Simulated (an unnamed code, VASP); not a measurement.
One calculation of SiCCl2, two programs

```xyz
4
Lattice="3.0537 0.0000 0.0000 -1.5269 2.6446 0.0000 0.0000 0.0000 32.0000" Properties=species:S:1:pos:R:3 pbc="T T T"
C     0.0000    1.7631   16.3117
Si    1.5269    0.8815   15.6883
Cl    0.0000    1.7631   18.0917
Cl    1.5269    0.8815   13.5583
```

The cell was built by a generator and needn't be a form met in nature.

Alike in both runs: task single point; functional PBE; dispersion D3(BJ); k mesh 6 × 6 × 1; occupations gaussian, width 0.1 eV; no spin polarisation.

|  | VASP | unnamed code |
| --- | --- | --- |
| version | VASP 6.6.1 | unnamed code |
| potentials or method | VASP PAW PBE potentials, release 64 (C, Si, Cl) | scalar-relativistic, plane waves, PAW |
| plane-wave cutoff (eV) | 520 | 420 |
| valence electrons in the cell | 22 | 22 |

The unnamed code gave:

- gap on the k mesh at the Fermi level (eV): 1.51
- least direct gap on the mesh (eV): 1.51
- rms of the force components (eV/Å): 0.674

Question: Which values does VASP return?

Answer: gap on the k mesh at the Fermi level (eV): 1.54; least direct gap on the mesh (eV): 1.54; rms of the force components (eV/Å): 0.672.

Atom by atom the forces differ by 0.041 eV/Å (rms over components). With one functional, cell and mesh, what is left measures potentials, basis and numerics.

PBE gaps usually lie below the measured ones, often by a third to a half.

Time and hardware:

- unnamed code: 5.3 s of wall time on 1 thread of an Intel Xeon Platinum 8375C (Ice Lake), started by `dft run input.yaml --threads 1 --pin off --max-ram 3072MiB --backend cpu --events-out ev --progress --plain --runs-dir out`.

Each time is that of a single run on a shared host, so it is rough. A run may also have computed things that aren't shown. The unnamed code was a development build. These times show the scale of the cost.
